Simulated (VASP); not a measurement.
Computed with PBEsol GGA, VASP's PBE PAW potentials (set 64) (plane waves; VASP).

Input for VASP

INCAR:
```
SYSTEM = MoN
PREC = Accurate
ENCUT = 520
EDIFF = 1E-6
NELM = 100
ALGO = Normal
LREAL = .FALSE.
LASPH = .TRUE.
ISMEAR = 0
SIGMA = 0.05
GGA = PS
LMAXMIX = 4
LWAVE = .FALSE.
LCHARG = .FALSE.
IBRION = 2
ISIF = 3
NSW = 60
EDIFFG = -0.01
```

POSCAR:
```
MoN
1
    0.0000000000     2.0700510000     2.0700510000
    2.0700510000     0.0000000000     2.0700510000
    2.0700510000     2.0700510000     0.0000000000
N Mo
1 1
Direct
  0.0000000000   0.0000000000   0.0000000000
  0.5000000000   0.5000000000   0.5000000000
```

**KPOINTS**
```
Automatic mesh
0
Gamma
10 10 10
0 0 0
```

POTCAR, in this order: N Mo_sv (PBE.64 set). Program: vasp_std.

Energy and stress use the plane-wave basis of the starting cell.

**Question.** Predict the energy per atom (σ→0), volume per atom, band gap (on the k-mesh).

**Answer.** 
The energy per atom (σ→0) comes out as -10.389 eV/atom and the band gap (on the k-mesh) is none (metal, semimetal or under 0.01 eV). The volume per atom is 9.90 Å³/atom.

**OSZICAR**
```
...
DAV:   2    -0.207798538968E+02    0.13127E-05   -0.44577E-06  1216   0.253E-02    0.363E-03
DAV:   3    -0.207798536333E+02    0.26349E-06   -0.60102E-07   611   0.702E-03
  18 F= -.20779854E+02 E0= -.20778374E+02  d E =-.389509E-05
       N       E                     dE             d eps       ncg     rms          rms(c)
DAV:   1    -0.207798618641E+02   -0.79673E-05   -0.15772E-04  1232   0.163E-01    0.302E-02
DAV:   2    -0.207798569805E+02    0.48836E-05   -0.16523E-05  1232   0.485E-02    0.690E-03
DAV:   3    -0.207798561767E+02    0.80383E-06   -0.23427E-06  1012   0.132E-02
  19 F= -.20779856E+02 E0= -.20778376E+02  d E =-.643845E-05
```

The structure was generated: MoN was put into the rocksalt type (Fm-3m), which need not be its known phase. This run relaxes it. Symmetry was kept, so distortions that lower it aren't found. The electron count is odd and the run is not spin-polarised, which forces a metal. VASP warned that the highest band is occupied, so more bands are needed.
